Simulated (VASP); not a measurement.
# LuP (CsCl type (invented)) (Pm-3m) in VASP: further runs

Runs on LuP (CsCl type (invented)). Level: PBE. Tasks: single point, relaxation of cell and atoms.

Program: VASP 6.6.1. These are calculated values, not measurements. Logs are shortened: lines on timing, memory, paths and dates and some standing lists are left out, and cuts for length are marked.

### Step 1. The cell of the first run

The structure is cubic, space group Pm-3m (No. 221). Conventional cell: a = 3.399 Å, b = 3.399 Å, c = 3.399 Å, α = 90.00°, β = 90.00°, γ = 90.00°. Within 3.9 Å of Lu (site symmetry m-3m) lie 8 P at 2.94 Å and 6 Lu at 3.40 Å. P (site symmetry m-3m) has 8 Lu at 2.94 Å and 6 P at 3.40 Å within 3.9 Å.

### Step 2. Single point, PBE

Input file INCAR:

```
PREC = Accurate
ENCUT = 520
EDIFF = 1E-7
ISMEAR = 0
SIGMA = 0.1
LREAL = F
LASPH = T
NELM = 60
ALGO = Normal
ISIF = 2
LWAVE = F
LCHARG = F
GGA = PE
NBANDS = 22
```

Input file KPOINTS:

```
Automatic mesh
0
Gamma
  12 12 12
```

Input file POSCAR:

```
LuP
1.0
    3.3990960537      0.0000000000      0.0000000000
    0.0000000000      3.3990960537      0.0000000000
    0.0000000000      0.0000000000      3.3990960537
Lu P
1 1
Direct
    0.0000000000      0.0000000000      0.0000000000
    0.5000000000      0.5000000000      0.5000000000
```

Potentials or basis: VASP PAW PBE potentials, release 64 (Lu, P).

Command:

```console
> cat potpaw_PBE.64/Lu/POTCAR potpaw_PBE.64/P/POTCAR > POTCAR
> mpirun -np 1 vasp_std > vasp.out
```

OUTCAR:

```text
PREC = Accurate
   ENCUT = 520
   EDIFF = 1E-7
   ISMEAR = 0
   LREAL = F
   LASPH = T
   NELM = 60
   ISIF = 2
   GGA = PE

 ion  position               nearest neighbor table
   1  0.000  0.000  0.000-   2 2.94   2 2.94   2 2.94   2 2.94   2 2.94   2 2.94   2 2.94   2 2.94

   2  0.500  0.500  0.500-   1 2.94   1 2.94   1 2.94   1 2.94   1 2.94   1 2.94   1 2.94   1 2.94

  LATTYP: Found a simple cubic cell.
 ALAT       =     3.3990960537

  Lattice vectors:

 A1 = (   3.3990960537,   0.0000000000,   0.0000000000)
 A2 = (   0.0000000000,   3.3990960537,   0.0000000000)
 A3 = (   0.0000000000,   0.0000000000,   3.3990960537)

Analysis of symmetry for initial positions (statically):
=====================================================================
 Subroutine PRICEL returns:
 Original cell was already a primitive cell.

 Routine SETGRP: Setting up the symmetry group for a
 simple cubic supercell.

 Subroutine GETGRP returns: Found 48 space group operations
 (whereof 48 operations were pure point group operations)
 out of a pool of 48 trial point group operations.

The static configuration has the point symmetry O_h .

Analysis of symmetry for dynamics (positions and initial velocities):
=====================================================================
 Subroutine PRICEL returns:
 Original cell was already a primitive cell.

 Routine SETGRP: Setting up the symmetry group for a
 simple cubic supercell.

 Subroutine GETGRP returns: Found 48 space group operations
 (whereof 48 operations were pure point group operations)
 out of a pool of 48 trial point group operations.

The dynamic configuration has the point symmetry O_h .

 Subroutine INISYM returns: Found 48 space group operations
 (whereof 48 operations are pure point group operations),
 and found     1 'primitive' translations

----------------------------------------------------------------------------------------

                                     Primitive cell

  volume of cell :      39.2727

  direct lattice vectors                    reciprocal lattice vectors
     3.399096054  0.000000000  0.000000000     0.294195864  0.000000000  0.000000000
     0.000000000  3.399096054  0.000000000     0.000000000  0.294195864  0.000000000
     0.000000000  0.000000000  3.399096054     0.000000000  0.000000000  0.294195864

  length of vectors
     3.399096054  3.399096054  3.399096054     0.294195864  0.294195864  0.294195864

  position of ions in fractional coordinates (direct lattice)
     0.000000000  0.000000000  0.000000000
     0.500000000  0.500000000  0.500000000

  ion indices of the primitive-cell ions
   primitive index   ion index
                 1           1
                 2           2

----------------------------------------------------------------------------------------

 KPOINTS: Automatic mesh

Automatic generation of k-mesh.
 Grid dimensions read from file:
 generate k-points for:   12   12   12

 Generating k-lattice:

  Cartesian coordinates                     Fractional coordinates (reciprocal lattice)
     0.024516322  0.000000000  0.000000000     0.083333333  0.000000000  0.000000000
     0.000000000  0.024516322  0.000000000     0.000000000  0.083333333  0.000000000
     0.000000000  0.000000000  0.024516322     0.000000000  0.000000000  0.083333333

  Length of vectors
     0.024516322  0.024516322  0.024516322

  Shift w.r.t. Gamma in fractional coordinates (k-lattice)
     0.000000000  0.000000000  0.000000000

 Subroutine IBZKPT returns following result:
 ===========================================

 Found     84 irreducible k-points:

 Following reciprocal coordinates:
            Coordinates               Weight
  0.000000  0.000000  0.000000      1.000000
  0.083333  0.000000  0.000000      6.000000
  0.166667  0.000000  0.000000      6.000000
  0.250000  0.000000  0.000000      6.000000
  0.333333  0.000000  0.000000      6.000000
  0.416667  0.000000  0.000000      6.000000
[... 16 lines left out ...]
  0.333333  0.333333  0.000000     12.000000
  0.416667  0.333333  0.000000     24.000000
 [... further k-points ...]
   k-points           NKPTS =     84   k-points in BZ     NKDIM =     84   number of bands    NBANDS=     22
   number of dos      NEDOS =    301   number of ions     NIONS =      2
   total plane-waves  NPLWV =  21952
   dimension x,y,z NGX =    28 NGY =   28 NGZ =   28
   dimension x,y,z NGXF=    56 NGYF=   56 NGZF=   56
   ions per type =               1   1
   NGX,Y,Z   is equivalent  to a cutoff of  13.69, 13.69, 13.69 a.u.
   NGXF,Y,Z  is equivalent  to a cutoff of  27.39, 27.39, 27.39 a.u.
 SYSTEM =  unknown system
   PREC   = accura    normal or accurate (medium, high low for compatibility)
   ISTART =      0    job   : 0-new  1-cont  2-samecut
   ICHARG =      2    charge: 1-file 2-atom 10-const
   ISPIN  =      1    spin polarized calculation?
   LNONCOLLINEAR =      F non collinear calculations
   LSORBIT =      F    spin-orbit coupling
   LASPH  =      T    aspherical Exc in radial PAW
   ENCUT  =  520.0 eV  38.22 Ry    6.18 a.u.   6.32  6.32  6.32*2*pi/ulx,y,z
   NELM   =     60;   NELMIN=  2; NELMDL= -5     # of ELM steps
   EDIFF  = 0.1E-06   stopping-criterion for ELM
   LREAL  =      F    real-space projection
   EDIFFG = 0.1E-05   stopping-criterion for IOM
   NSW    =      0    number of steps for IOM
   IBRION =     -1    ionic relax: 0-MD 1-quasi-New 2-CG
   NFREE  =      0    steps in history (QN), initial steepest desc. (CG)
   ISIF   =      2    stress and relaxation
   ISYM   =      2    0-nonsym 1-usesym 2-fastsym
   POTIM  = 0.5000    time-step for ionic-motion
   TEBEG  =    0.0;   TEEND  =   0.0 temperature during run
   PSTRESS=    0.0 pullay stress
   NELECT =      30.0000    total number of electrons
   NUPDOWN=      -1.0000    fix difference up-down
   EMIN   =  10.00;   EMAX   =-10.00  energy-range for DOS
   EFERMI =   0.00;   METHOD = LEGACY
   ISMEAR =     0;   SIGMA  =   0.10  broadening in eV -4-tet -1-fermi 0-gaus
   EFERMI_NEDOS =   21; number of points for ismear=-14 and -15
   IALGO  =     38    algorithm
   IMIX   =      4    mixing-type and parameters
     AMIX     =   0.40;   BMIX     =  1.00
     AMIX_MAG =   1.60;   BMIX_MAG =  1.00
  volume/ion in A,a.u.               =      19.64       132.51
  Fermi-wavevector in a.u.,A,eV,Ry     =   1.496529  2.828030 30.471596  2.239599
  Thomas-Fermi vector in A             =   2.608534
   LORBIT       =      0    0 simple, 1 ext, 2 COOP (PROOUT), +10 PAW based schemes
   GGA     = PE    functional components
   LHFCALC =     F    Hartree Fock is set to
   AEXX    =    0.0000 exact exchange contribution
   IVDW    =     0    specifies the selected vdW correction
   LEPSILON=     F    determine dielectric tensor
   LRPA    =     F    only Hartree local field effects (RPA)
 non-spin polarized calculation
 Gauss-broadening in eV      SIGMA  =   0.10
  energy-cutoff  :      520.00
  volume of cell :       39.27
 maximum number of plane-waves:      1074
 NGX is ok and might be reduce to    28
   NGX = 13   NGY = 13   NGZ = 13

 number of electron      30.0000016 magnetization

 Free energy of the ion-electron system (eV)
  ---------------------------------------------------
  ext. energy  EPLUGINS =         0.00000000
  ---------------------------------------------------
  free energy    TOTEN  =       -11.85297600 eV

  energy without entropy =      -11.84896029  energy(sigma->0) =      -11.85096814

 E-fermi :   5.2995     XC(G=0): -11.4266

 val. band max:        5.2985344890   @ k =   0.5000   0.3333   0.0833
 cond. band min:       5.3296304304   @ k =   0.5000   0.3333   0.0833
 fundamental gap:      0.0310959415
 Fermi energy:         5.2995342412

 k-point     1 :       0.0000    0.0000    0.0000
  band No.  band energies     occupation
      1     -51.0676      2.00000
      2     -21.6147      2.00000
      3     -21.6147      2.00000
      4     -21.6147      2.00000
      5      -6.5896      2.00000
      6       0.1890      2.00000
[... 14 lines left out ...]
     21       9.9542      0.00000
     22      15.5428      0.00000

 k-point     2 :       0.0833    0.0000    0.0000
  band No.  band energies     occupation
      1     -51.0667      2.00000
      2     -21.6385      2.00000
      3     -21.6125      2.00000
      4     -21.6125      2.00000
      5      -6.4984      2.00000
      6       0.1830      2.00000
[... 14 lines left out ...]
     21      10.0549      0.00000
     22      15.0575      0.00000

 k-point     3 :       0.1667    0.0000    0.0000
  band No.  band energies     occupation
      1     -51.0644      2.00000
      2     -21.7029      2.00000
      3     -21.6067      2.00000
      4     -21.6067      2.00000
      5      -6.2341      2.00000
      6       0.1664      2.00000
[... 14 lines left out ...]
     21      10.3433      0.00000
     22      14.0006      0.00000

 k-point     4 :       0.2500    0.0000    0.0000
  band No.  band energies     occupation
      1     -51.0612      2.00000
      2     -21.7895      2.00000
      3     -21.5987      2.00000
      4     -21.5987      2.00000
      5      -5.8260      2.00000
      6       0.1375      2.00000
[... 14 lines left out ...]
     21      11.2008      0.00000
     22      12.8476      0.00000

 k-point     5 :       0.3333    0.0000    0.0000
  band No.  band energies     occupation
      1     -51.0581      2.00000
      2     -21.8744      2.00000
      3     -21.5906      2.00000
      4     -21.5906      2.00000
      5      -5.3314      2.00000
      6       0.0325      2.00000
[... 14 lines left out ...]
     21      11.8312      0.00000
     22      11.8585      0.00000

 k-point     6 :       0.4167    0.0000    0.0000
  band No.  band energies     occupation
      1     -51.0558      2.00000
      2     -21.9356      2.00000
      3     -21.5847      2.00000
      4     -21.5847      2.00000
      5      -4.8684      2.00000
      6      -0.5369      2.00000
[... 14 lines left out ...]
     21      12.0585      0.00000
     22      12.0628      0.00000

 k-point     7 :       0.5000    0.0000    0.0000
  band No.  band energies     occupation
      1     -51.0549      2.00000
      2     -21.9578      2.00000
      3     -21.5825      2.00000
      4     -21.5825      2.00000
      5      -4.6600      2.00000
      6      -0.8559      2.00000
[... 324 lines left out ...]
      6       0.1370      2.00000
[... 14 lines left out ...]
     21      12.3415      0.00000
     22      14.3419      0.00000

 k-point    21 :       0.4167    0.2500    0.0000
  band No.  band energies     occupation
      1     -51.0496      2.00000
      2     -21.9078      2.00000
      3     -21.7470      2.00000
      4     -21.5699      2.00000
      5      -4.6331      2.00000
      6       0.0780      2.00000
[... 14 lines left out ...]
     21      11.9890      0.00000
     22      13.8085      0.00000

 k-point    22 :       0.5000    0.2500    0.0000
  band No.  band energies     occupation
      1     -51.0487      2.00000
      2     -21.9292      2.00000
      3     -21.7440      2.00000
      4     -21.5678      2.00000
      5      -4.5152      2.00000
      6       0.0044      2.00000
[... 14 lines left out ...]
     21      12.1965      0.00000
     22      13.4664      0.00000

 k-point    23 :       0.3333    0.3333    0.0000
  band No.  band energies     occupation
      1     -51.0487      2.00000
      2     -21.8414      2.00000
      3     -21.8301      2.00000
      4     -21.5679      2.00000
      5      -4.6921      2.00000
      6       0.1502      2.00000
[... 14 lines left out ...]
     21      11.7486      0.00000
     22      15.0098      0.00000

 k-point    24 :       0.4167    0.3333    0.0000
  band No.  band energies     occupation
      1     -51.0465      2.00000
      2     -21.8939      2.00000
      3     -21.8261      2.00000
      4     -21.5624      2.00000
      5      -4.5090      2.00000
      6       0.1327      2.00000
[... 14 lines left out ...]
     21      11.7694      0.00000
     22      14.8924      0.00000

 [... further k-points ...]
[... 5 lines left out ...]
  --------------------------------------------------------------------------------------
  -------------------------------------------------------------------------------------
  Total        0.0654133      0.0654133      0.0654133      0.0000000      0.0000000      0.0000000
  in kB        2.6686183      2.6686183      2.6686183      0.0000000      0.0000000      0.0000000
  external PRESSURE =       2.6686183 kB  Pullay stress =       0.0000000 kB

 VOLUME and BASIS-vectors are now :
 -----------------------------------------------------------------------------
  energy-cutoff  :      520.00
  volume of cell :       39.27
      direct lattice vectors                 reciprocal lattice vectors
     3.399096054  0.000000000  0.000000000     0.294195864  0.000000000  0.000000000
     0.000000000  3.399096054  0.000000000     0.000000000  0.294195864  0.000000000
     0.000000000  0.000000000  3.399096054     0.000000000  0.000000000  0.294195864

 POSITION                                       TOTAL-FORCE (eV/Angst)
 -----------------------------------------------------------------------------------
      0.00000      0.00000      0.00000         0.000000      0.000000      0.000000
      1.69955      1.69955      1.69955         0.000000      0.000000      0.000000
 -----------------------------------------------------------------------------------
    total drift:                               -0.000000      0.000000     -0.000000

  FREE ENERGIE OF THE ION-ELECTRON SYSTEM (eV)
  ---------------------------------------------------
  free  energy   TOTEN  =       -11.8529759967 eV

  energy  without entropy=      -11.8489602910  energy(sigma->0) =      -11.85096814
```

It took 65 s on 1 thread of AMD EPYC 7R43 (Zen 3), shared host; peak memory 0.18 GiB.

Results:

| Quantity | Value |
| --- | --- |
| Free energy | -11.8530 eV |
| Pressure | 0.3 GPa |
| Band gap on the k mesh | zero (bands 15 and 16 overlap by 0.62 eV) |

Caveat: spin-orbit coupling is left out, which moves the levels of the heavy elements.

### Step 3. Relaxation of cell and atoms, PBE

This run uses another cell than the first one, of 18.74 Å³/atom.

Input file INCAR:

```
SYSTEM = LuP
ALGO = Normal ; EDIFF = 1E-7
EDIFFG = -0.005 ; ENCUT = 600
GGA = PE ; IBRION = 2
ISIF = 3 ; ISMEAR = 0
LASPH = .TRUE. ; LCHARG = .FALSE.
LREAL = .FALSE. ; LWAVE = .FALSE.
NELM = 60 ; NSW = 100
PREC = Accurate ; SIGMA = 0.1
```

Input file KPOINTS:

```
k-points
0
G
  12 12 12
  0 0 0
```

Input file POSCAR:

```
LuP
1.0
    3.3463200000      0.0000000000      0.0000000000
    0.0000000000      3.3463200000      0.0000000000
    0.0000000000      0.0000000000      3.3463200000
Lu P
1 1
Direct
    0.0000000000      0.0000000000      0.0000000000
    0.5000000000      0.5000000000      0.5000000000
```

Potentials or basis: VASP PAW PBE potentials, release 64 (Lu, P).

Command:

```console
> cat potpaw_PBE.64/Lu/POTCAR potpaw_PBE.64/P/POTCAR > POTCAR
> mpirun -np 1 vasp_std > vasp.out
```

Wall time 7.9 min (1 thread of AMD EPYC 7R43 (Zen 3), shared host); peak memory 0.19 GiB.

Results (log left out):

- Free energy: -11.8534 eV
- Relaxed volume: 19.70 Å³/atom
- Relaxed cell: a = 3.403 Å, b = 3.403 Å, c = 3.403 Å, α = 90.00°, β = 90.00°, γ = 90.00°
- Space group after relaxing (to 0.1 Å): Pm-3m (No. 221)
- Energy gained by relaxing: 14.7 meV/atom
- Ionic steps: 15
- Pressure after relaxing: 0.0 GPa
- Band gap on the k mesh: zero (bands 15 and 16 overlap by 0.61 eV)

Step by step:
| step | energy change (eV) | largest force (eV/Å) | pressure (GPa) | volume (Å³) |
| --- | --- | --- | --- | --- |
| 1 | 0.0000 | 0.0000 | 5.07 | 37.47 |
| 2 | -0.0164 | 0.0000 | -2.95 | 40.78 |
| 3 | -0.0293 | 0.0000 | -0.14 | 39.41 |
| 4 | -0.0293 | 0.0000 | 0.11 | 39.35 |
| 5 | -0.0293 | 0.0000 | 0.14 | 39.36 |
| 6 | -0.0293 | 0.0000 | 0.13 | 39.36 |
| 7 | -0.0293 | 0.0000 | 0.10 | 39.36 |
| 8 | -0.0293 | 0.0000 | 0.10 | 39.36 |
| 9 | -0.0293 | 0.0000 | 0.09 | 39.36 |
| 10 | -0.0293 | 0.0000 | 0.09 | 39.36 |
| 11 | -0.0293 | 0.0000 | 0.09 | 39.36 |
| 12 | -0.0293 | 0.0000 | 0.15 | 39.37 |
| 13 | -0.0293 | 0.0000 | 0.09 | 39.37 |
| 14 | -0.0293 | 0.0000 | 0.07 | 39.38 |
| 15 | -0.0293 | 0.0000 | 0.04 | 39.40 |

Final structure:
```yaml
crystal:
  lattice:
    - [3.40287, 0.00000, 0.00000]
    - [0.00000, 3.40287, 0.00000]
    - [0.00000, 0.00000, 3.40287]
  atoms:
    - { symbol: Lu, position: [0.00000, 0.00000, 0.00000] }
    - { symbol: P, position: [0.50000, 0.50000, 0.50000] }
```

Levels at points of the mesh, in eV from the Fermi level:
```
           k point  band 12  band 13  band 14  band 15  band 16  band 17  band 18  band 19
(0.00, 0.00, 0.00)    -5.06    -0.78    -0.78     0.20     0.20     0.20     3.42     4.64
(0.50, 0.00, 0.00)    -5.05    -5.05    -0.92    -0.92     0.51     5.33     5.55     5.90
(0.50, 0.50, 0.00)    -5.05    -3.37    -3.37    -1.22     1.40     2.36     2.36     3.47
(0.50, 0.50, 0.50)    -4.93    -4.48    -4.48    -4.48     3.73     3.73     3.73     7.06
```

Caveat: spin-orbit coupling is left out, which moves the levels of the heavy elements.
